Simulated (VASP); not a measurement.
All values below come from PBEsol GGA, VASP's PBE PAW potentials (set 64) (plane waves; VASP).

A VASP calculation is set up with these files.

File KPOINTS:
```
Automatic
0
Gamma
17 17 17
0 0 0
```

INCAR:
```
SYSTEM = BAs
PREC = Accurate
ENCUT = 520
EDIFF = 1E-7
NELM = 100
ALGO = Normal
LREAL = .FALSE.
LASPH = .TRUE.
ISMEAR = 0
SIGMA = 0.01
GGA = PS
LMAXMIX = 4
LWAVE = .FALSE.
LCHARG = .FALSE.
LOPTICS = .TRUE.
NBANDS = 24
NEDOS = 1001
CSHIFT = 0.1
```

File POSCAR:
```
BAs
1
    0.0000000000     2.3888033235     2.3888033235
    2.3888033235     0.0000000000     2.3888033235
    2.3888033235     2.3888033235     0.0000000000
B As
1 1
Direct
  0.0000000000   0.0000000000   0.0000000000
  0.2500000000   0.2500000000   0.2500000000
```

POTCAR, in this order: B As (PBE.64 set). Program: vasp_std.

Output

### OSZICAR
```
       N       E                     dE             d eps       ncg     rms          rms(c)
DAV:   1     0.158228416023E+02    0.15823E+02   -0.33464E+03  7920   0.295E+02
DAV:   2    -0.121455737495E+02   -0.27968E+02   -0.26859E+02 10240   0.762E+01
DAV:   3    -0.128102300235E+02   -0.66466E+00   -0.66211E+00 10016   0.931E+00
DAV:   4    -0.128111149526E+02   -0.88493E-03   -0.88492E-03  8992   0.373E-01
DAV:   5    -0.128111155132E+02   -0.56055E-06   -0.56054E-06 10192   0.983E-03    0.483E+00
DAV:   6    -0.122832356273E+02    0.52788E+00   -0.10983E+00  9200   0.213E+00    0.232E+00
DAV:   7    -0.122128387594E+02    0.70397E-01   -0.11753E-01  9848   0.865E-01    0.969E-01
DAV:   8    -0.122040892270E+02    0.87495E-02   -0.10608E-02  9248   0.358E-01    0.948E-02
DAV:   9    -0.122042925107E+02   -0.20328E-03   -0.45031E-04  9536   0.735E-02    0.379E-02
DAV:  10    -0.122043083816E+02   -0.15871E-04   -0.30725E-05  9432   0.175E-02    0.103E-02
DAV:  11    -0.122043080813E+02    0.30025E-06   -0.95221E-07  9720   0.362E-03    0.398E-03
DAV:  12    -0.122043084861E+02   -0.40481E-06   -0.32060E-07  9664   0.196E-03    0.342E-04
DAV:  13    -0.122043084699E+02    0.16205E-07   -0.58376E-09  5832   0.270E-04
   1 F= -.12204308E+02 E0= -.12204308E+02  d E =-.381070E-15
 imaginary and real dielectric function
```

### OUTCAR
```
------------------------ aborting loop because EDIFF is reached ----------------------------------------
  FORCE on cell =-STRESS in cart. coord.  units (eV):
  Direction    XX          YY          ZZ          XY          YZ          ZX
  --------------------------------------------------------------------------------------
  Total        0.0013499      0.0013499      0.0013499     -0.0000000     -0.0000000      0.0000000
  in kB        0.0793318      0.0793318      0.0793318     -0.0000000     -0.0000000      0.0000000
  external PRESSURE =       0.0793318 kB  Pullay stress =       0.0000000 kB
  volume of cell :       27.26
      direct lattice vectors                 reciprocal lattice vectors
     0.000000000  2.388803323  2.388803323    -0.209309823  0.209309823  0.209309823
     2.388803323  0.000000000  2.388803323     0.209309823 -0.209309823  0.209309823
     2.388803323  2.388803323  0.000000000     0.209309823  0.209309823 -0.209309823
  FREE ENERGIE OF THE ION-ELECTRON SYSTEM (eV)
  ---------------------------------------------------
  free  energy   TOTEN  =       -12.2043084699 eV

  energy  without entropy=      -12.2043084699  energy(sigma->0) =      -12.20430847

 plasma frequency squared (from intraband transitions) (eV^2)
  --------------------------------------------------------------------------------------
       0.000       0.000      -0.000
       0.000       0.000       0.000
      -0.000       0.000       0.000

 plasma frequency squared (from interband transitions, int dw w eps(2)(w)) (eV^2)
  --------------------------------------------------------------------------------------
     391.675       0.000      -0.000       0.000       0.000      -0.000
      -0.000      -0.000     391.675       0.000       0.000       0.000
       0.000       0.000       0.000      -0.000     391.675       0.000
```
(Selected blocks of OUTCAR.)

OUTCAR:
```
 val. band max:        6.0395274817   @ k =   0.0000   0.0000   0.0000

 cond. band min:       7.1186734195   @ k =   0.4118   0.4118   0.0000


 Fermi energy:         6.0874074947

 k-point     1 :       0.0000    0.0000    0.0000
  band No.  band energies     occupation
      1      -9.3939      2.00000
      2       6.0395      2.00000
      3       6.0395      2.00000
      4       6.0395      2.00000
      5       9.2790      0.00000
      6       9.2790      0.00000
      7       9.2790      0.00000
      8      10.7164      0.00000
      9      15.3844      0.00000
     10      18.9688      0.00000
     11      18.9688      0.00000
     12      20.2527      0.00000
     13      20.2527      0.00000
     14      20.2527      0.00000
     15      24.6712      0.00000
     16      35.3737      0.00000
     17      35.3737      0.00000
     18      35.3737      0.00000
     19      41.3239      0.00000
     20      41.3239      0.00000
     21      41.3239      0.00000
     22      42.8359      0.00000
     23      42.8359      0.00000
     24      43.3773      0.00000

 k-point     2 :       0.0588    0.0000    0.0000
  band No.  band energies     occupation
      1      -9.3369      2.00000
      2       5.4641      2.00000
      3       5.9232      2.00000
      4       5.9232      2.00000
      5       9.3960      0.00000
      6       9.4313      0.00000
      7       9.4313      0.00000
      8      11.0357      0.00000
      9      15.6255      0.00000
     10      18.3849      0.00000
     11      18.3849      0.00000
     12      20.0208      0.00000
     13      21.0398      0.00000
     14      21.0398      0.00000
     15      25.1091      0.00000
     16      34.8920      0.00000
     17      35.1481      0.00000
     18      35.1481      0.00000
     19      40.2816      0.00000
     20      40.2816      0.00000
     21      41.7503      0.00000
     22      42.2494      0.00000
     23      42.2494      0.00000
     24      43.4294      0.00000
...
```

The compound is BAs in the zinc blende structure. It was relaxed first.
